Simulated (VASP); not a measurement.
# A VASP study of MnS (PBE + D3(BJ) + U): structure first, properties next, part 8 of 11

What structure does MnS take at this level, and what are its properties? The start is a cell from a database of measured crystal structures.

VASP 6.6.1, plane waves and PAW; the level of theory is named at each step.

So far, gap on the k-mesh (eV): step 2 (magnetic order: ferromagnetic) 0.312; step 3 (magnetic order: antiferromagnetic, q = (0, 0, 1/2)) 2.08; step 6 (relaxing cell and atoms (PBE + D3(BJ) + U)) 1.99.

The database entry behind the starting cell differs from later determinations by our own check (an axis about 0.2 % short against later determinations), so it need not match the best structure at ambient conditions.

## (10) Total and projected DOS (PBE + D3(BJ) + U)

Level of this step: PBE with D3(BJ), DFT+U (Mn d 3 eV), spin-polarised from an antiferromagnetic start; plane waves and PAW (Mn_pv, S) (VASP).

Here the states are counted by energy and projected on the atoms. The mesh is finer than in the run before.

Input file INCAR:

```
SYSTEM = MnS
PREC = Accurate
ENCUT = 400
EDIFF = 1E-06
NELM = 100
ISMEAR = -5
SIGMA = 0.05
LREAL = .FALSE.
ALGO = Normal
GGA = PE
IVDW = 12
NBANDS = 35
ISPIN = 2
MAGMOM = 4.426 -4.426 0 0
LDAU = .TRUE.
LDAUTYPE = 2
LDAUL = 2 -1
LDAUU = 3 0
LDAUJ = 0 0
LDAUPRINT = 1
LASPH = .TRUE.
LMAXMIX = 4
LORBIT = 11
LWAVE = .FALSE.
LCHARG = .FALSE.
KPAR = 4
NEDOS = 2001
```

Input file POSCAR:

```
MnS
1.0
    0.0000000000      2.5785971739      2.5785971739
    2.5785971739      0.0000000000      2.5785971739
    5.1417485463      5.1417485463      0.0154458016
Mn S
2 2
Direct
    0.0000000000      0.0000000000      0.0000000000
    0.0000000000      0.0000000000      0.5000000000
    0.5000000000      0.5000000000      0.2500000000
    0.5000000000      0.5000000000      0.7500000000
```

Input file KPOINTS:

```
Automatic mesh
0
Gamma
11 11 11
0 0 0
```

The projector-augmented-wave data sets are Mn_pv and S (PBE family, release 64).

The run is started by

```sh
> mpirun -np 4 vasp_std
```

Log:

```text
[... set-up lines as in an earlier step ...]
 entering main loop
       N       E                     dE             d eps       ncg     rms          rms(c)
DAV:   1     0.348991407268E+03    0.34899E+03   -0.17399E+04 21752   0.983E+02
DAV:   2    -0.226270449328E+01   -0.35125E+03   -0.33200E+03 21238   0.315E+02
DAV:   3    -0.261128473047E+02   -0.23850E+02   -0.23445E+02 24180   0.918E+01
DAV:   4    -0.265473668047E+02   -0.43452E+00   -0.43347E+00 22668   0.125E+01
DAV:   5    -0.265543918068E+02   -0.70250E-02   -0.70240E-02 23937   0.171E+00    0.159E+01
DAV:   6    -0.258108342004E+02    0.74356E+00   -0.79134E+00 22314   0.316E+01    0.162E+01
DAV:   7    -0.264463214770E+02   -0.63549E+00   -0.19074E+00 21984   0.933E+00    0.967E+00
DAV:   8    -0.264665629146E+02   -0.20241E-01   -0.18187E-01 22699   0.323E+00    0.516E+00
DAV:   9    -0.264708674385E+02   -0.43045E-02   -0.28818E-02 22529   0.132E+00    0.459E-01
DAV:  10    -0.264728260087E+02   -0.19586E-02   -0.62656E-03 25343   0.890E-01    0.250E-01
DAV:  11    -0.264731523711E+02   -0.32636E-03   -0.74854E-04 22514   0.188E-01    0.151E-01
DAV:  12    -0.264732623878E+02   -0.11002E-03   -0.25936E-04 22384   0.851E-02    0.770E-02
DAV:  13    -0.264732781746E+02   -0.15787E-04   -0.30488E-05 22828   0.347E-02    0.349E-02
DAV:  14    -0.264732730163E+02    0.51584E-05   -0.27250E-05 23076   0.245E-02    0.125E-02
DAV:  15    -0.264732800308E+02   -0.70145E-05   -0.22339E-06 21567   0.117E-02    0.483E-03
DAV:  16    -0.264732804580E+02   -0.42717E-06   -0.29812E-07 11986   0.319E-03
   1 F= -.28165669E+02 E0= -.28165669E+02  d E =0.000000E+00  mag=    -0.0000
```

Elapsed: 64 s, on 4 MPI ranks of Intel Xeon Platinum 8559C (Emerald Rapids), shared host; peak memory 1.8 GiB; 4.1 min of CPU time.

Parts of OUTCAR (step 10):

```text
   k-points           NKPTS =    146   k-points in BZ     NKDIM =    146   number of bands    NBANDS=     35

   NELECT =      38.0000    total number of electrons

atom =   1  type =  1  l = 2

 onsite density matrix

spin component  1

spin component  2

 occupancies and eigenvectors

  o =  0.0196  v =  0.0000  0.0000  0.0000  0.0000  0.0000  0.0003  0.7072 -0.0000 -0.7069  0.0161      0.0000  0.0000  0.0000  0.0000  0.0000  0.0000  0.0000  0.0000  0.0000  0.0000
  o =  0.0196  v =  0.0000  0.0000  0.0000  0.0000  0.0000 -0.8164 -0.4079  0.0161 -0.4085  0.0000      0.0000  0.0000  0.0000  0.0000  0.0000  0.0000  0.0000  0.0000  0.0000  0.0000
  o =  0.0198  v =  0.0000  0.0000  0.0000  0.0000  0.0000 -0.5774  0.5774  0.0000  0.5774 -0.0000      0.0000  0.0000  0.0000  0.0000  0.0000  0.0000  0.0000  0.0000  0.0000  0.0000
  o =  0.1089  v =  0.0000  0.0000  0.0000  0.0000  0.0000  0.0131  0.0066  0.9999  0.0066  0.0000      0.0000  0.0000  0.0000  0.0000  0.0000  0.0000  0.0000  0.0000  0.0000  0.0000
  o =  0.1089  v =  0.0000  0.0000  0.0000  0.0000  0.0000 -0.0000 -0.0114 -0.0000  0.0114  0.9999      0.0000  0.0000  0.0000  0.0000  0.0000  0.0000  0.0000  0.0000  0.0000  0.0000
  o =  0.9255  v = -0.0000  0.7051 -0.0000 -0.7051 -0.0757  0.0000  0.0000  0.0000  0.0000  0.0000      0.0000  0.0000  0.0000  0.0000  0.0000  0.0000  0.0000  0.0000  0.0000  0.0000
  o =  0.9255  v =  0.8142  0.4071  0.0757  0.4071 -0.0000  0.0000  0.0000  0.0000  0.0000  0.0000      0.0000  0.0000  0.0000  0.0000  0.0000  0.0000  0.0000  0.0000  0.0000  0.0000
  o =  0.9259  v = -0.5774  0.5774 -0.0000  0.5774 -0.0000  0.0000  0.0000  0.0000  0.0000  0.0000      0.0000  0.0000  0.0000  0.0000  0.0000  0.0000  0.0000  0.0000  0.0000  0.0000
  o =  0.9467  v =  0.0618  0.0309 -0.9971  0.0309 -0.0000  0.0000  0.0000  0.0000  0.0000  0.0000      0.0000  0.0000  0.0000  0.0000  0.0000  0.0000  0.0000  0.0000  0.0000  0.0000
  o =  0.9467  v =  0.0000  0.0535 -0.0000 -0.0535  0.9971  0.0000  0.0000  0.0000  0.0000  0.0000      0.0000  0.0000  0.0000  0.0000  0.0000  0.0000  0.0000  0.0000  0.0000  0.0000

atom =   2  type =  1  l = 2

 onsite density matrix

spin component  1

spin component  2

 occupancies and eigenvectors

  o =  0.0196  v =  0.0005  0.7073 -0.0000 -0.7068  0.0161  0.0000  0.0000  0.0000  0.0000  0.0000      0.0000  0.0000  0.0000  0.0000  0.0000  0.0000  0.0000  0.0000  0.0000  0.0000
  o =  0.0196  v = -0.8164 -0.4077  0.0161 -0.4086  0.0000  0.0000  0.0000  0.0000  0.0000  0.0000      0.0000  0.0000  0.0000  0.0000  0.0000  0.0000  0.0000  0.0000  0.0000  0.0000
  o =  0.0198  v = -0.5774  0.5774  0.0000  0.5774 -0.0000  0.0000  0.0000  0.0000  0.0000  0.0000      0.0000  0.0000  0.0000  0.0000  0.0000  0.0000  0.0000  0.0000  0.0000  0.0000
  o =  0.1089  v =  0.0131  0.0066  0.9999  0.0066  0.0000  0.0000  0.0000  0.0000  0.0000  0.0000      0.0000  0.0000  0.0000  0.0000  0.0000  0.0000  0.0000  0.0000  0.0000  0.0000
  o =  0.1089  v = -0.0000 -0.0114 -0.0000  0.0114  0.9999  0.0000  0.0000  0.0000  0.0000  0.0000      0.0000  0.0000  0.0000  0.0000  0.0000  0.0000  0.0000  0.0000  0.0000  0.0000
  o =  0.9255  v =  0.0000  0.0000  0.0000  0.0000  0.0000 -0.0000  0.7051 -0.0000 -0.7051 -0.0757      0.0000  0.0000  0.0000  0.0000  0.0000  0.0000  0.0000  0.0000  0.0000  0.0000
  o =  0.9255  v =  0.0000  0.0000  0.0000  0.0000  0.0000  0.8142  0.4071  0.0757  0.4071 -0.0000      0.0000  0.0000  0.0000  0.0000  0.0000  0.0000  0.0000  0.0000  0.0000  0.0000
  o =  0.9259  v =  0.0000  0.0000  0.0000  0.0000  0.0000  0.5774 -0.5774  0.0000 -0.5774  0.0000      0.0000  0.0000  0.0000  0.0000  0.0000  0.0000  0.0000  0.0000  0.0000  0.0000
  o =  0.9467  v =  0.0000  0.0000  0.0000  0.0000  0.0000 -0.0618 -0.0309  0.9971 -0.0309  0.0000      0.0000  0.0000  0.0000  0.0000  0.0000  0.0000  0.0000  0.0000  0.0000  0.0000
  o =  0.9467  v =  0.0000  0.0000  0.0000  0.0000  0.0000  0.0000  0.0535 -0.0000 -0.0535  0.9971      0.0000  0.0000  0.0000  0.0000  0.0000  0.0000  0.0000  0.0000  0.0000  0.0000

 E-fermi :   6.3200

 spin component 1
 k-point     1 :       0.0000    0.0000    0.0000
  band No.  band energies     occupation
    ...
     15       5.2653      1.00000
     16       5.2653      1.00000
     17       5.3724      1.00000
     18       5.3724      1.00000
     19       5.4161      1.00000
     20       9.0595      0.00000
     21       9.0595      0.00000
     22       9.1298      0.00000
     23       9.5934      0.00000
     24      10.1503      0.00000
    ...

 k-point     2 :       0.0909    0.0000   -0.0000
  band No.  band energies     occupation
    ...
     15       4.6739      1.00000
     16       4.8813      1.00000
     17       4.8937      1.00000
     18       5.6841      1.00000
     19       5.7439      1.00000
     20       8.9704      0.00000
     21       9.1486      0.00000
     22       9.1539      0.00000
     23       9.8382      0.00000
     24       9.9570      0.00000
    ...

 Edisp (eV)   -1.69239

  Total      -0.03154    -0.03154    -0.03154    -0.03597     0.03597     0.03597
  in kB      -0.74025    -0.74025    -0.74025    -0.84406     0.84406     0.84406
  external pressure =       -0.74 kB  Pullay stress =        0.00 kB

 POSITION                                       TOTAL-FORCE (eV/Angst)
 -----------------------------------------------------------------------------------
      0.00000      0.00000      0.00000        -0.000000     -0.000000     -0.000000
      2.57087      2.57087      0.00772        -0.000000      0.000000      0.000000
      2.57474      2.57474      2.58246         0.000000      0.000000      0.000000
      5.14561      5.14561      2.59018        -0.000000     -0.000000     -0.000000
 -----------------------------------------------------------------------------------
    total drift:                                0.000000      0.000000     -0.000000

  FREE ENERGIE OF THE ION-ELECTRON SYSTEM (eV)
  ---------------------------------------------------
  free  energy   TOTEN  =       -28.1656686031 eV

  energy  without entropy=      -28.1656686031  energy(sigma->0) =      -28.16566860

[... 10 parts as in an earlier step ...]

[... 9 further parts left out ...]
```

Numbers from this step:

```
irreducible k-points           : 146
Fermi energy                   : 6.32 eV
pressure                       : -0.07402 GPa
valence top at k               : 0, 0, 0.4545
conduction bottom at k         : 0.4545, 0.4545, 0
least direct gap at k          : 0.4545, 0, 0
gap on the k-mesh              : 1.944 eV
least direct gap on the k-mesh : 2.475 eV
```

The density of states has structure finer than the step of the table below, so its rows give means over 0.5 eV, whole bins alone (the curve runs from -12.0 to 6.14 eV). Peaks (eV: height): total -4.57: 8.79, -3.39: 8.27, 2.82: 8.42, 3.57: 9.79; Mn d -4.57: 5.27, -3.39: 5.99, 2.82: 5.41, 3.57: 7.72; S p -4.67: 1.41, -2.85: 1.25, -2.53: 1.70, -0.93: 1.76; Mn s -5.42: 0.25, 2.50: 0.316, 2.82: 0.451, 5.28: 0.257; Mn p -5.10: 0.161, -4.67: 0.124, -2.53: 0.178, 5.28: 0.283.

States under -12.0 eV and over 6.1 eV are left out; both spin channels agree and are summed. Density of states against energy, zero at the valence-band top; means over each step; values in states/eV/cell:

```tsv
energy (eV)	total	Mn d	S p	Mn s	Mn p	S s
-7.0	0	0	0	0	0	0
-6.5	0.00695	8.9e-4	0.00175	7.3e-4	1.8e-5	2.4e-5
-6.0	0.766	0.114	0.191	0.0713	0.00479	0.00425
-5.5	3.13	0.707	0.761	0.193	0.0423	0.0241
-5.0	3.61	0.971	0.871	0.107	0.101	0.0287
-4.5	6.96	3.86	1.14	0.0501	0.0777	0.0307
-4.0	4.69	2.94	0.593	0.0312	0.0481	0.0286
-3.5	5.41	3.74	0.550	0.0669	0.0464	0.0273
-3.0	4.52	2.54	0.783	0.0847	0.0733	0.0248
-2.5	3.94	1.23	1.23	0.0537	0.121	0.0242
-2.0	2.01	0.517	0.727	0.0221	0.0542	0.0143
-1.5	2.42	0.763	0.779	0.0433	0.0521	0.0318
-1.0	4.05	1.44	1.30	0.0262	0.0773	0.0481
-0.5	2.41	0.782	0.889	0.00818	0.0344	0.0249
0.0	0.0675	0.0167	0.0296	4.3e-5	0.00111	7.9e-5
0.5	0	0	0	0	0	0
1.0	0	0	0	0	0	0
1.5	0	0	0	0	0	0
2.0	0.883	0.538	0.0218	0.0194	0.00192	0.00300
2.5	3.63	2.26	0.0674	0.187	0.0198	0.0292
3.0	5.26	3.46	0.149	0.265	0.0516	0.0715
3.5	7.65	5.87	0.290	0.125	0.0927	0.0633
4.0	3.23	2.20	0.198	0.0904	0.0837	0.0738
4.5	1.26	0.407	0.0984	0.146	0.0732	0.0663
5.0	1.97	0.351	0.156	0.194	0.174	0.118
5.5	2.67	0.373	0.241	0.247	0.262	0.162
```

The gap on this mesh is 1.94 eV. In the top eV of the valence band the largest shares in the PAW spheres are S p 35 % and Mn d 34 %; in the lowest eV of the conduction band, Mn d 62 % and Mn s 5 %. The rest lies in smaller channels or between the spheres.

## (11) Volume scan with PBE + D3(BJ) + U

An equation of state needs energies on both sides of the minimum, all on one mesh and cutoff.

Changes to INCAR since step 10:

```diff
@@ -5,3 +5,3 @@
 NELM = 100
-ISMEAR = -5
+ISMEAR = 0
 SIGMA = 0.05
@@ -11,3 +11,3 @@
 IVDW = 12
-NBANDS = 35
+NBANDS = 27
 ISPIN = 2
@@ -26,2 +26,2 @@
 KPAR = 4
-NEDOS = 2001
+ISIF = 2
```

Input file POSCAR:

```
MnS
1.0
    0.0000000000      2.5259579715      2.5259579715
    2.5259579715      0.0000000000      2.5259579715
    5.0367854505      5.0367854505      0.0151304927
Mn S
2 2
Direct
    0.0000000000      0.0000000000      0.0000000000
    0.0000000000      0.0000000000      0.5000000000
    0.5000000000      0.5000000000      0.2500000000
    0.5000000000      0.5000000000      0.7500000000
```

Input file KPOINTS:

```
Automatic mesh
0
Gamma
8 8 8
0 0 0
```

The run is started by

```sh
> mpirun -np 4 vasp_std
```

Log:

```text
[... set-up lines as in an earlier step ...]
 entering main loop
       N       E                     dE             d eps       ncg     rms          rms(c)
DAV:   1     0.345487024968E+03    0.34549E+03   -0.18539E+04  7644   0.130E+03
DAV:   2    -0.430527486737E+00   -0.34592E+03   -0.33410E+03  7113   0.388E+02
DAV:   3    -0.257221614053E+02   -0.25292E+02   -0.24887E+02  8255   0.110E+02
DAV:   4    -0.263809507842E+02   -0.65879E+00   -0.65694E+00  8194   0.177E+01
DAV:   5    -0.263927244512E+02   -0.11774E-01   -0.11771E-01  8305   0.265E+00    0.174E+01
DAV:   6    -0.256117661547E+02    0.78096E+00   -0.16540E+01  7810   0.418E+01    0.166E+01
DAV:   7    -0.262228322693E+02   -0.61107E+00   -0.24649E+00  7290   0.132E+01    0.100E+01
DAV:   8    -0.262636372632E+02   -0.40805E-01   -0.28654E-01  7988   0.490E+00    0.510E+00
DAV:   9    -0.262695224909E+02   -0.58852E-02   -0.34505E-02  7601   0.172E+00    0.493E-01
DAV:  10    -0.262757475029E+02   -0.62250E-02   -0.86124E-03  8585   0.130E+00    0.238E-01
DAV:  11    -0.262762316908E+02   -0.48419E-03   -0.12924E-03  8577   0.275E-01    0.150E-01
DAV:  12    -0.262763049145E+02   -0.73224E-04   -0.37738E-04  8157   0.101E-01    0.851E-02
DAV:  13    -0.262763230761E+02   -0.18162E-04   -0.34593E-05  7621   0.415E-02    0.397E-02
DAV:  14    -0.262763192570E+02    0.38192E-05   -0.22076E-05  7982   0.250E-02    0.139E-02
DAV:  15    -0.262763196475E+02   -0.39051E-06   -0.88311E-06  8629   0.173E-02
   1 F= -.28078383E+02 E0= -.28078383E+02  d E =-.190012E-15  mag=    -0.0000
```

It took 25 s on 4 MPI ranks; peak memory 1.1 GiB.

Parts of OUTCAR (step 11):

```text
   ENCUT  =  400.0 eV  29.40 Ry    5.42 a.u.   5.83  5.83 11.62*2*pi/ulx,y,z

   NELECT =      38.0000    total number of electrons

atom =   1  type =  1  l = 2

 onsite density matrix

spin component  1

  0.9229 -0.0002 -0.0018 -0.0002  0.0000
 -0.0002  0.9229 -0.0009  0.0002  0.0016
 -0.0018 -0.0009  0.9458 -0.0009  0.0000
 -0.0002  0.0002 -0.0009  0.9229 -0.0016
  0.0000  0.0016  0.0000 -0.0016  0.9458

spin component  2

  0.0232 -0.0001  0.0014 -0.0001 -0.0000
 -0.0001  0.0232  0.0007  0.0001 -0.0012
  0.0014  0.0007  0.1234  0.0007 -0.0000
 -0.0001  0.0001  0.0007  0.0232  0.0012
 -0.0000 -0.0012 -0.0000  0.0012  0.1234

 occupancies and eigenvectors

  o =  0.0230  v =  0.0000  0.0000  0.0000  0.0000  0.0000  0.0006  0.7073 -0.0000 -0.7067  0.0170      0.0000  0.0000  0.0000  0.0000  0.0000  0.0000  0.0000  0.0000  0.0000  0.0000
  o =  0.0230  v =  0.0000  0.0000  0.0000  0.0000  0.0000 -0.8164 -0.4077  0.0170 -0.4087  0.0000      0.0000  0.0000  0.0000  0.0000  0.0000  0.0000  0.0000  0.0000  0.0000  0.0000
  o =  0.0234  v =  0.0000  0.0000  0.0000  0.0000  0.0000 -0.5774  0.5774  0.0000  0.5774 -0.0000      0.0000  0.0000  0.0000  0.0000  0.0000  0.0000  0.0000  0.0000  0.0000  0.0000
  o =  0.1234  v =  0.0000  0.0000  0.0000  0.0000  0.0000  0.0138  0.0069  0.9999  0.0069  0.0000      0.0000  0.0000  0.0000  0.0000  0.0000  0.0000  0.0000  0.0000  0.0000  0.0000
  o =  0.1234  v =  0.0000  0.0000  0.0000  0.0000  0.0000 -0.0000 -0.0120 -0.0000  0.0120  0.9999      0.0000  0.0000  0.0000  0.0000  0.0000  0.0000  0.0000  0.0000  0.0000  0.0000
  o =  0.9225  v = -0.0000  0.7039 -0.0000 -0.7040 -0.0943  0.0000  0.0000  0.0000  0.0000  0.0000      0.0000  0.0000  0.0000  0.0000  0.0000  0.0000  0.0000  0.0000  0.0000  0.0000
  o =  0.9225  v =  0.8129  0.4064  0.0943  0.4064 -0.0000  0.0000  0.0000  0.0000  0.0000  0.0000      0.0000  0.0000  0.0000  0.0000  0.0000  0.0000  0.0000  0.0000  0.0000  0.0000
  o =  0.9232  v = -0.5774  0.5774 -0.0000  0.5774 -0.0000  0.0000  0.0000  0.0000  0.0000  0.0000      0.0000  0.0000  0.0000  0.0000  0.0000  0.0000  0.0000  0.0000  0.0000  0.0000
  o =  0.9460  v =  0.0770  0.0385 -0.9955  0.0385  0.0000  0.0000  0.0000  0.0000  0.0000  0.0000      0.0000  0.0000  0.0000  0.0000  0.0000  0.0000  0.0000  0.0000  0.0000  0.0000
  o =  0.9460  v = -0.0000  0.0667  0.0000 -0.0667  0.9955  0.0000  0.0000  0.0000  0.0000  0.0000      0.0000  0.0000  0.0000  0.0000  0.0000  0.0000  0.0000  0.0000  0.0000  0.0000

atom =   2  type =  1  l = 2

 onsite density matrix

spin component  1

spin component  2

  0.9229 -0.0002 -0.0018 -0.0002 -0.0000
 -0.0002  0.9229 -0.0009  0.0002  0.0016
 -0.0018 -0.0009  0.9458 -0.0009  0.0000
 -0.0002  0.0002 -0.0009  0.9229 -0.0016
 -0.0000  0.0016  0.0000 -0.0016  0.9458

 occupancies and eigenvectors

  o =  0.0230  v =  0.0003  0.7072 -0.0000 -0.7068  0.0170  0.0000  0.0000  0.0000  0.0000  0.0000      0.0000  0.0000  0.0000  0.0000  0.0000  0.0000  0.0000  0.0000  0.0000  0.0000
  o =  0.0230  v = -0.8164 -0.4079  0.0170 -0.4085  0.0000  0.0000  0.0000  0.0000  0.0000  0.0000      0.0000  0.0000  0.0000  0.0000  0.0000  0.0000  0.0000  0.0000  0.0000  0.0000
  o =  0.0234  v = -0.5774  0.5774  0.0000  0.5774 -0.0000  0.0000  0.0000  0.0000  0.0000  0.0000      0.0000  0.0000  0.0000  0.0000  0.0000  0.0000  0.0000  0.0000  0.0000  0.0000
  o =  0.1234  v =  0.0138  0.0069  0.9999  0.0069  0.0000  0.0000  0.0000  0.0000  0.0000  0.0000      0.0000  0.0000  0.0000  0.0000  0.0000  0.0000  0.0000  0.0000  0.0000  0.0000
  o =  0.1234  v = -0.0000 -0.0120 -0.0000  0.0120  0.9999  0.0000  0.0000  0.0000  0.0000  0.0000      0.0000  0.0000  0.0000  0.0000  0.0000  0.0000  0.0000  0.0000  0.0000  0.0000
  o =  0.9225  v =  0.0000  0.0000  0.0000  0.0000  0.0000 -0.0000  0.7040 -0.0000 -0.7040 -0.0943      0.0000  0.0000  0.0000  0.0000  0.0000  0.0000  0.0000  0.0000  0.0000  0.0000
  o =  0.9225  v =  0.0000  0.0000  0.0000  0.0000  0.0000  0.8129  0.4064  0.0943  0.4064 -0.0000      0.0000  0.0000  0.0000  0.0000  0.0000  0.0000  0.0000  0.0000  0.0000  0.0000
  o =  0.9232  v =  0.0000  0.0000  0.0000  0.0000  0.0000  0.5774 -0.5774  0.0000 -0.5774  0.0000      0.0000  0.0000  0.0000  0.0000  0.0000  0.0000  0.0000  0.0000  0.0000  0.0000
  o =  0.9460  v =  0.0000  0.0000  0.0000  0.0000  0.0000 -0.0770 -0.0385  0.9955 -0.0385 -0.0000      0.0000  0.0000  0.0000  0.0000  0.0000  0.0000  0.0000  0.0000  0.0000  0.0000
  o =  0.9460  v =  0.0000  0.0000  0.0000  0.0000  0.0000 -0.0000  0.0667  0.0000 -0.0667  0.9955      0.0000  0.0000  0.0000  0.0000  0.0000  0.0000  0.0000  0.0000  0.0000  0.0000

 E-fermi :   7.4020

 spin component 1
 k-point     1 :       0.0000    0.0000    0.0000
  band No.  band energies     occupation
    ...
     15       5.9318      1.00000
     16       5.9318      1.00000
     17       6.0483      1.00000
     18       6.0483      1.00000
     19       6.0951      1.00000
     20       9.7049      0.00000
     21       9.7049      0.00000
     22       9.8080      0.00000
     23      10.8121      0.00000
     24      10.9042      0.00000
    ...

 k-point     2 :       0.1250    0.0000    0.0000
  band No.  band energies     occupation
    ...
     15       4.9480      1.00000
     16       5.2612      1.00000
     17       5.3621      1.00000
     18       6.5206      1.00000
     19       6.5930      1.00000
     20       9.5397      0.00000
     21       9.8629      0.00000
     22       9.9008      0.00000
     23      10.5522      0.00000
     24      10.5668      0.00000
    ...

 Edisp (eV)   -1.80206

  Total       2.35589     2.35589     2.35589    -0.05067     0.05067     0.05067
  in kB      58.81429    58.81429    58.81429    -1.26504     1.26504     1.26504
  external pressure =       58.81 kB  Pullay stress =        0.00 kB

 POSITION                                       TOTAL-FORCE (eV/Angst)
 -----------------------------------------------------------------------------------
      0.00000      0.00000      0.00000        -0.000000     -0.000000      0.000000
      2.51839      2.51839      0.00757        -0.000000     -0.000000     -0.000000
      2.52218      2.52218      2.52974        -0.000000     -0.000000     -0.000000
      5.04057      5.04057      2.53731         0.000000      0.000000      0.000000
 -----------------------------------------------------------------------------------
    total drift:                                0.000000      0.000000     -0.000000

  FREE ENERGIE OF THE ION-ELECTRON SYSTEM (eV)
  ---------------------------------------------------
  free  energy   TOTEN  =       -28.0783830762 eV

  energy  without entropy=      -28.0783830762  energy(sigma->0) =      -28.07838308

 magnetization (x)
# of ion       s       p       d       tot
------------------------------------------
    1        0.020   0.019   4.335   4.375
    2       -0.020  -0.019  -4.335  -4.375
    3        0.000   0.000   0.000   0.000
    4        0.000   0.000   0.000   0.000
--------------------------------------------------
tot         -0.000   0.000   0.000  -0.000

[... 3 parts as in an earlier step ...]

[... 13 further parts left out ...]
```

The scan keeps the cell's shape and the fractional positions fixed.

Numbers from this step:

```
SCF cycles                     : 15
bands                          : 27
irreducible k-points           : 65
free energy (TOTEN)            : -28.08 eV
Fermi energy                   : 7.402 eV
pressure                       : 5.881 GPa
valence top at k               : 0, 0, 0.5
conduction bottom at k         : 0.5, 0, 0
least direct gap at k          : 0.5, 0, 0
gap on the k-mesh              : 1.693 eV
least direct gap on the k-mesh : 2.253 eV
```

Spin moment in the PAW sphere by atom:

```tsv
atom	spin moment in the PAW sphere (μB)
Mn1	4.38
Mn2	-4.38
S3	0.00
S4	0.00
```

The pressure here is 5.88 GPa.

[end of part 8 of 11]

[Lines on the potential files, build, host, timing and source positions are cut from VASP's logs without a mark.]

[Logs are printed without paths, hosts, clocks, repeated set-up lines and the standing remarks that a program may print on its own settings, such as how far it seeks lower states.]

[Hosts, paths, dates, database ids (printed as entryN), source tags and the programs' standing remarks are cut or masked in the printed files.]

[A measured line is paired with the nearest computed mode of its activity, which favours agreement.]

[In band tables of VASP the shares of atoms and orbitals are scaled to a sum of 1 inside the atoms' spheres.]
